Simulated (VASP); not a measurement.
# Ba2Mo (Fm-3m) in VASP: single point with PBE

Aim: the single point of Ba2Mo with PBE.

All numbers are computed with VASP 6.6.1; they aren't measurements. Logs are shortened: lines on timing, memory, paths and dates and some standing lists are left out, and cuts for length are marked.

## Step 1: The cell of the first run

It takes space group Fm-3m (No. 225, cubic). Conventional cell: a = 7.712 Å, b = 7.712 Å, c = 7.712 Å, α = 90.00°, β = 90.00°, γ = 90.00°. Within 4.4 Å of Ba (site symmetry -43m) lie 4 Mo at 3.34 Å and 6 Ba at 3.86 Å. Mo (site symmetry m-3m) has 8 Ba at 3.34 Å within 4.4 Å.

## Step 2: Single point, PBE

INCAR reads:

```
SYSTEM = Ba2Mo
  PREC = Accurate
  ENCUT = 520
  EDIFF = 1E-6
  ISMEAR = -1
  SIGMA = 0.03
  LREAL = .FALSE.
  LASPH = .TRUE.
  NELM = 60
  ALGO = Normal
  ISIF = 2
  LWAVE = .FALSE.
  LCHARG = .TRUE.
  GGA = PE
  LELF = .TRUE.
  LVHAR = .TRUE.
  NBANDS = 24
```

KPOINTS reads:

```
Automatic mesh
0
G
  8 8 8
  0 0 0
```

POSCAR reads:

```
Ba2Mo
1.0
    0.0000000000      3.8560214036      3.8560214036
    3.8560214036      0.0000000000      3.8560214036
    3.8560214036      3.8560214036      0.0000000000
Ba Mo
2 1
Direct
    0.2500000000      0.2500000000      0.2500000000
    0.7500000000      0.7500000000      0.7500000000
    0.0000000000      0.0000000000      0.0000000000
```

Potentials or basis: VASP PAW PBE potentials, release 64 (Ba_sv, Mo_sv).

Started as:

```
cat potpaw_PBE.64/Ba_sv/POTCAR potpaw_PBE.64/Mo_sv/POTCAR > POTCAR
mpirun -np 1 vasp_std > vasp.out
```

OUTCAR:

```text
SYSTEM = Ba2Mo
   PREC = Accurate
   ENCUT = 520
   EDIFF = 1E-6
   ISMEAR = -1
   LREAL = .FALSE.
   LASPH = .TRUE.
   NELM = 60
   ISIF = 2
   GGA = PE

 ion  position               nearest neighbor table
   1  0.250  0.250  0.250-   3 3.34   3 3.34   3 3.34   3 3.34   2 3.86   2 3.86   2 3.86   2 3.86
                             2 3.86   2 3.86
   2  0.750  0.750  0.750-   3 3.34   3 3.34   3 3.34   3 3.34   1 3.86   1 3.86   1 3.86   1 3.86
                             1 3.86   1 3.86
   3  0.000  0.000  0.000-   2 3.34   2 3.34   2 3.34   1 3.34   2 3.34   1 3.34   1 3.34   1 3.34

  LATTYP: Found a face centered cubic cell.
 ALAT       =     7.7120428072

  Lattice vectors:

 A1 = (   0.0000000000,   3.8560214036,   3.8560214036)
 A2 = (   3.8560214036,   0.0000000000,   3.8560214036)
 A3 = (   3.8560214036,   3.8560214036,   0.0000000000)

Analysis of symmetry for initial positions (statically):
[... 5 lines left out ...]
 face centered cubic supercell.

 Subroutine GETGRP returns: Found 48 space group operations
 (whereof 48 operations were pure point group operations)
 out of a pool of 48 trial point group operations.

The static configuration has the point symmetry O_h .

Analysis of symmetry for dynamics (positions and initial velocities):
[... 5 lines left out ...]
 face centered cubic supercell.

 Subroutine GETGRP returns: Found 48 space group operations
 (whereof 48 operations were pure point group operations)
 out of a pool of 48 trial point group operations.

The dynamic configuration has the point symmetry O_h .

 Subroutine INISYM returns: Found 48 space group operations
 (whereof 48 operations are pure point group operations),
 and found     1 'primitive' translations

----------------------------------------------------------------------------------------

                                     Primitive cell

  volume of cell :     114.6696

  direct lattice vectors                    reciprocal lattice vectors
     0.000000000  3.856021404  3.856021404    -0.129667330  0.129667330  0.129667330
     3.856021404  0.000000000  3.856021404     0.129667330 -0.129667330  0.129667330
     3.856021404  3.856021404  0.000000000     0.129667330  0.129667330 -0.129667330

  length of vectors
     5.453237766  5.453237766  5.453237766     0.224590404  0.224590404  0.224590404

  position of ions in fractional coordinates (direct lattice)
     0.250000000  0.250000000  0.250000000
     0.750000000  0.750000000  0.750000000
     0.000000000  0.000000000  0.000000000

  ion indices of the primitive-cell ions
   primitive index   ion index
                 1           1
                 2           2
                 3           3

----------------------------------------------------------------------------------------

 KPOINTS: Automatic mesh

Automatic generation of k-mesh.
 Grid dimensions read from file:
 generate k-points for:    8    8    8

 Generating k-lattice:

  Cartesian coordinates                     Fractional coordinates (reciprocal lattice)
    -0.016208416  0.016208416  0.016208416     0.125000000  0.000000000  0.000000000
     0.016208416 -0.016208416  0.016208416     0.000000000  0.125000000  0.000000000
     0.016208416  0.016208416 -0.016208416     0.000000000  0.000000000  0.125000000

  Length of vectors
     0.028073800  0.028073800  0.028073800

  Shift w.r.t. Gamma in fractional coordinates (k-lattice)
     0.000000000  0.000000000  0.000000000

 Subroutine IBZKPT returns following result:
 ===========================================

 Found     29 irreducible k-points:

 Following reciprocal coordinates:
            Coordinates               Weight
  0.000000  0.000000  0.000000      1.000000
  0.125000  0.000000  0.000000      8.000000
  0.250000  0.000000  0.000000      8.000000
  0.375000  0.000000  0.000000      8.000000
  0.500000  0.000000  0.000000      4.000000
  0.125000  0.125000  0.000000      6.000000
[... 16 lines left out ...]
  0.500000  0.250000  0.125000     48.000000
 -0.375000  0.250000  0.125000     24.000000
 [... further k-points ...]
   k-points           NKPTS =     29   k-points in BZ     NKDIM =     29   number of bands    NBANDS=     24
   number of dos      NEDOS =    301   number of ions     NIONS =      3
   total plane-waves  NPLWV =  74088
   dimension x,y,z NGX =    42 NGY =   42 NGZ =   42
   dimension x,y,z NGXF=    84 NGYF=   84 NGZF=   84
   ions per type =               2   1
   NGX,Y,Z   is equivalent  to a cutoff of  12.80, 12.80, 12.80 a.u.
   NGXF,Y,Z  is equivalent  to a cutoff of  25.61, 25.61, 25.61 a.u.
 SYSTEM =  Ba2Mo
   PREC   = accura    normal or accurate (medium, high low for compatibility)
   ISTART =      0    job   : 0-new  1-cont  2-samecut
   ICHARG =      2    charge: 1-file 2-atom 10-const
   ISPIN  =      1    spin polarized calculation?
   LNONCOLLINEAR =      F non collinear calculations
   LSORBIT =      F    spin-orbit coupling
   LASPH  =      T    aspherical Exc in radial PAW
   ENCUT  =  520.0 eV  38.22 Ry    6.18 a.u.  10.14 10.14 10.14*2*pi/ulx,y,z
   NELM   =     60;   NELMIN=  2; NELMDL= -5     # of ELM steps
   EDIFF  = 0.1E-05   stopping-criterion for ELM
   LREAL  =      F    real-space projection
   EDIFFG = 0.1E-04   stopping-criterion for IOM
   NSW    =      0    number of steps for IOM
   IBRION =     -1    ionic relax: 0-MD 1-quasi-New 2-CG
   NFREE  =      0    steps in history (QN), initial steepest desc. (CG)
   ISIF   =      2    stress and relaxation
   ISYM   =      2    0-nonsym 1-usesym 2-fastsym
   POTIM  = 0.5000    time-step for ionic-motion
   TEBEG  =    0.0;   TEEND  =   0.0 temperature during run
   PSTRESS=    0.0 pullay stress
   NELECT =      34.0000    total number of electrons
   NUPDOWN=      -1.0000    fix difference up-down
   EMIN   =  10.00;   EMAX   =-10.00  energy-range for DOS
   EFERMI =   0.00;   METHOD = LEGACY
   ISMEAR =    -1;   SIGMA  =   0.03  broadening in eV -4-tet -1-fermi 0-gaus
   EFERMI_NEDOS =   21; number of points for ismear=-14 and -15
   IALGO  =     38    algorithm
   IMIX   =      4    mixing-type and parameters
     AMIX     =   0.40;   BMIX     =  1.00
     AMIX_MAG =   1.60;   BMIX_MAG =  1.00
  volume/ion in A,a.u.               =      38.22       257.94
  Fermi-wavevector in a.u.,A,eV,Ry     =   1.091654  2.062927 16.214180  1.191709
  Thomas-Fermi vector in A             =   2.227904
   LORBIT       =      0    0 simple, 1 ext, 2 COOP (PROOUT), +10 PAW based schemes
   GGA     = PE    functional components
   LHFCALC =     F    Hartree Fock is set to
   AEXX    =    0.0000 exact exchange contribution
   IVDW    =     0    specifies the selected vdW correction
   LEPSILON=     F    determine dielectric tensor
   LRPA    =     F    only Hartree local field effects (RPA)
 non-spin polarized calculation
  energy-cutoff  :      520.00
  volume of cell :      114.67
 maximum number of plane-waves:      3119
 NGX is ok and might be reduce to    42
   NGX = 21   NGY = 21   NGZ = 21

 number of electron      34.0000001 magnetization

 Free energy of the ion-electron system (eV)
  ---------------------------------------------------
  ext. energy  EPLUGINS =         0.00000000
  ---------------------------------------------------
  free energy    TOTEN  =       -10.41716271 eV

  energy without entropy =      -10.37594728  energy(sigma->0) =      -10.39655499

 E-fermi :   3.0624     XC(G=0):  -8.9180

 val. band max:        3.0613582241   @ k =   0.2500   0.1250   0.0000
 cond. band min:       3.0630882790   @ k =  -0.2500   0.3750   0.1250
 fundamental gap:      0.0017300549
 Fermi energy:         3.0624153577

 k-point     1 :       0.0000    0.0000    0.0000
  band No.  band energies     occupation
      1     -56.7905      2.00000
      2     -30.9273      2.00000
      3     -30.9273      2.00000
      4     -30.9273      2.00000
      5     -24.5658      2.00000
      6     -24.3210      2.00000
[... 16 lines left out ...]
     23       6.1830      0.00000
     24       7.5741      0.00000

 k-point     2 :       0.1250    0.0000    0.0000
  band No.  band energies     occupation
      1     -56.7905      2.00000
      2     -30.9276      2.00000
      3     -30.9273      2.00000
      4     -30.9273      2.00000
      5     -24.5555      2.00000
      6     -24.3302      2.00000
[... 16 lines left out ...]
     23       6.1865      0.00000
     24       7.9913      0.00000

 k-point     3 :       0.2500    0.0000    0.0000
  band No.  band energies     occupation
      1     -56.7905      2.00000
      2     -30.9285      2.00000
      3     -30.9274      2.00000
      4     -30.9274      2.00000
      5     -24.5271      2.00000
      6     -24.3562      2.00000
[... 16 lines left out ...]
     23       6.2271      0.00000
     24       7.5313      0.00000

 k-point     4 :       0.3750    0.0000    0.0000
  band No.  band energies     occupation
      1     -56.7905      2.00000
      2     -30.9293      2.00000
      3     -30.9275      2.00000
      4     -30.9275      2.00000
      5     -24.4863      2.00000
      6     -24.3945      2.00000
[... 16 lines left out ...]
     23       6.3757      0.00000
     24       6.7123      0.00000

 k-point     5 :       0.5000    0.0000    0.0000
  band No.  band energies     occupation
      1     -56.7905      2.00000
      2     -30.9297      2.00000
      3     -30.9275      2.00000
      4     -30.9275      2.00000
      5     -24.4432      2.00000
      6     -24.4366      2.00000
[... 16 lines left out ...]
     23       6.6092      0.00000
     24       6.6092      0.00000

 k-point     6 :       0.1250    0.1250    0.0000
  band No.  band energies     occupation
      1     -56.7905      2.00000
      2     -30.9277      2.00000
      3     -30.9274      2.00000
      4     -30.9274      2.00000
      5     -24.5525      2.00000
      6     -24.3329      2.00000
[... 16 lines left out ...]
     23       6.3291      0.00000
     24       8.1334      0.00000
[... 379 lines left out ...]
 k-point    21 :       0.5000    0.5000    0.0000
  band No.  band energies     occupation
      1     -56.7904      2.00000
      2     -30.9301      2.00000
      3     -30.9277      2.00000
      4     -30.9277      2.00000
      5     -24.4738      2.00000
      6     -24.4009      2.00000
[... 16 lines left out ...]
     23       6.3012      0.00000
     24       6.5241      0.00000

 k-point    22 :       0.3750    0.2500    0.1250
  band No.  band energies     occupation
      1     -56.7905      2.00000
      2     -30.9288      2.00000
      3     -30.9277      2.00000
      4     -30.9275      2.00000
      5     -24.5083      2.00000
      6     -24.3726      2.00000
[... 16 lines left out ...]
     23       6.4411      0.00000
     24       7.1593      0.00000

 k-point    23 :       0.5000    0.2500    0.1250
  band No.  band energies     occupation
      1     -56.7905      2.00000
      2     -30.9292      2.00000
      3     -30.9280      2.00000
      4     -30.9275      2.00000
      5     -24.4756      2.00000
      6     -24.4030      2.00000
[... 16 lines left out ...]
     23       6.0237      0.00000
     24       6.7184      0.00000

 k-point    24 :      -0.3750    0.2500    0.1250
  band No.  band energies     occupation
      1     -56.7905      2.00000
      2     -30.9293      2.00000
      3     -30.9282      2.00000
      4     -30.9276      2.00000
      5     -24.4404      2.00000
      6     -24.4372      2.00000
[... 16 lines left out ...]
     23       6.1422      0.00000
     24       6.1592      0.00000

 [... further k-points ...]
[... 5 lines left out ...]
  --------------------------------------------------------------------------------------
  -------------------------------------------------------------------------------------
  Total        0.5663427      0.5663427      0.5663427     -0.0000000     -0.0000000     -0.0000000
  in kB        7.9130072      7.9130072      7.9130072     -0.0000000     -0.0000000     -0.0000000
  external PRESSURE =       7.9130072 kB  Pullay stress =       0.0000000 kB

 VOLUME and BASIS-vectors are now :
 -----------------------------------------------------------------------------
  energy-cutoff  :      520.00
  volume of cell :      114.67
      direct lattice vectors                 reciprocal lattice vectors
     0.000000000  3.856021404  3.856021404    -0.129667330  0.129667330  0.129667330
     3.856021404  0.000000000  3.856021404     0.129667330 -0.129667330  0.129667330
     3.856021404  3.856021404  0.000000000     0.129667330  0.129667330 -0.129667330

 POSITION                                       TOTAL-FORCE (eV/Angst)
 -----------------------------------------------------------------------------------
      1.92801      1.92801      1.92801        -0.000000     -0.000000     -0.000000
      5.78403      5.78403      5.78403         0.000000      0.000000      0.000000
      0.00000      0.00000      0.00000         0.000000      0.000000      0.000000
 -----------------------------------------------------------------------------------
    total drift:                               -0.000000     -0.000000      0.000000

  FREE ENERGIE OF THE ION-ELECTRON SYSTEM (eV)
  ---------------------------------------------------
  free  energy   TOTEN  =       -10.4171627087 eV

  energy  without entropy=      -10.3759472782  energy(sigma->0) =      -10.39655499
```

Wall time 64 s (1 thread of Intel Xeon Platinum 8375C at 2.90GHz (Ice Lake), shared host); peak memory 0.29 GiB.

What came out:

```yaml
Free_energy: -10.4172 eV
Pressure: 0.8 GPa
Band_gap_on_the_k_mesh: zero (band 17 reaches 3.37 eV, above the bottom of band 18 at 2.99 eV)
```

Levels at points of the mesh, in eV from the Fermi level:
```
           k point  band 14  band 15  band 16  band 17  band 18  band 19  band 20  band 21
(0.00, 0.00, 0.00)    -0.93    -0.93     0.30     0.30     0.30     0.43     0.43     0.43
(0.50, 0.00, 0.00)    -0.37    -0.37    -0.27     0.12     0.12     0.19     1.81     1.81
(0.50, 0.50, 0.00)    -0.67    -0.20    -0.08    -0.08     0.20     0.22     1.50     2.67
```

Caveat: spin-orbit coupling is left out, which moves the levels of the heavy elements.
